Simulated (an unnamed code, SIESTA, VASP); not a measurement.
# YHg2 (P1, 3 atoms in the cell) computed with different codes at matched settings

Self-consistent single point, at a second geometry (atoms moved at random). First geometry:

```
CELL_PARAMETERS angstrom
      4.80153     0.00000     0.00000
     -2.40077     4.15825     0.00000
      0.00000     0.00000     3.43464
ATOMIC_POSITIONS crystal
  Y  0.00000 0.00000 0.00000
  Hg 0.33333 0.66667 0.50000
  Hg 0.66667 0.33333 0.50000
```

Second geometry:
```xyz
3
Lattice="4.8015 0.0000 0.0000 -2.4008 4.1582 0.0000 0.0000 0.0000 3.4346" Properties=species:S:1:pos:R:3 pbc="T T T"
Y      0.0210    -0.0021     0.0317
Hg    -0.0061     2.7527     1.6860
Hg     2.3858     1.4076     1.7170
```

Shared settings, as the unnamed code writes them: kpoints.mp_grid.grid = 9 9 11; scf.occupations.method = fermi_dirac; scf.occupations.width = 0.136 eV. Potentials and cutoffs stand in the table.

| code | model | ΔF from the first geometry (meV/atom) | pressure (GPa) | largest force (eV/Å) | cutoff |
|---|---|---|---|---|---|
| VASP | PBEsol, VASP's PBE PAW potentials (set 64) | 3.9 | 0.97 | 0.337 | 300 eV |
| SIESTA | GGA PBEsol, numerical atomic orbitals DZP, PseudoDojo PBEsol standard norm-conserving potentials (rewritten from UPF to PSML) | 3.5 | -3.98 | 0.328 | grid 300 Ry |
| unnamed code | PBEsol, PAW files made with PBE | 3.8 | 1.06 | 0.324 | 420 eV |

Size of the force on each atom (eV/Å): Sizes of forces hide their directions.

```json
[
 {"code": "VASP", "Y1": "0.176", "Hg2": "0.306", "Hg3": "0.337"},
 {"code": "SIESTA", "Y1": "0.147", "Hg2": "0.305", "Hg3": "0.328"},
 {"code": "unnamed code", "Y1": "0.174", "Hg2": "0.294", "Hg3": "0.324"}
]
```

On the unnamed code's run: spin-orbit coupling is off.

The spread over the programs that give each value: ΔF from the first geometry within 0.4 meV/atom; pressure within 5.04 GPa; largest force within 0.013 eV/Å.

SIESTA uses small atom-centred bases, whose incompleteness enters pressures, forces and empty levels differently from a plane-wave cutoff. The unnamed code's pressure is given at a fixed set of plane waves, as the other plane-wave codes print theirs; with its correction for the finite basis it is 1.10 GPa. In the pressure, SIESTA (by 5.00) lies more than 1 GPa from the median of the plane-wave programs.

VASP's run is marked for a possible Pulay error in its stress at this cutoff; no cutoff test was made.

The starting cell comes from a database of computed structures (which also holds hypothetical and non-ambient phases and stackings), without a prior relaxation at this level. Its lattice was rescaled by a random factor within 2.5 % of one. For this run, on top of that: atoms moved at random.

Keys are those of the unnamed code.
